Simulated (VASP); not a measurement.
Input of a VASP 6.6.1 run:

File INCAR:

```
SYSTEM = SbAs
PREC = Accurate
ENCUT = 520
EDIFF = 1E-6
ISMEAR = 0
SIGMA = 0.02
LREAL = .FALSE.
LASPH = .TRUE.
NELM = 80
ALGO = Normal
ISIF = 2
LWAVE = .FALSE.
LCHARG = .FALSE.
LDIPOL = .TRUE.
IDIPOL = 3
DIPOL = 0.5 0.5 0.500
GGA = PE
IVDW = 12
NBANDS = 12
```

Contents of KPOINTS:

```
regular mesh
0
G
  9 9 1
  0 0 0
```

POSCAR

```
SbAs
1.0
    3.8310122378      0.0000000000      0.0000000000
   -1.9155061189      3.3177539202      0.0000000000
    0.0000000000      0.0000000000     28.0000000000
As Sb
1 1
Direct
    0.3333333333      0.6666666667      0.5270520616
    0.6666666667      0.3333333333      0.4729479384
```

Potentials or basis: VASP PAW PBE potentials, release 64 (As, Sb).

Command:

```bash
$ cat potpaw_PBE.64/As/POTCAR potpaw_PBE.64/Sb/POTCAR > POTCAR
$ mpirun -np 1 vasp_std > vasp.out
```

(1) What does it give for the largest force?

(2) Predict the dispersion energy per atom.

(3) Estimate the band gap on the k mesh.

## Answers

(1) 0.108 eV/Å.

(2) -0.224 eV.

(3) 1.44 eV, indirect (least direct gap 1.79 eV).

Caveat: spin-orbit coupling is left out, which moves the levels of the heavy elements.

Timing: the PBE+D3(BJ) single point behind this (2 atoms in its input) needed 1.8 min (wall time) on one MPI rank of Intel Xeon Platinum 8488C (Sapphire Rapids). The host was shared with other jobs.
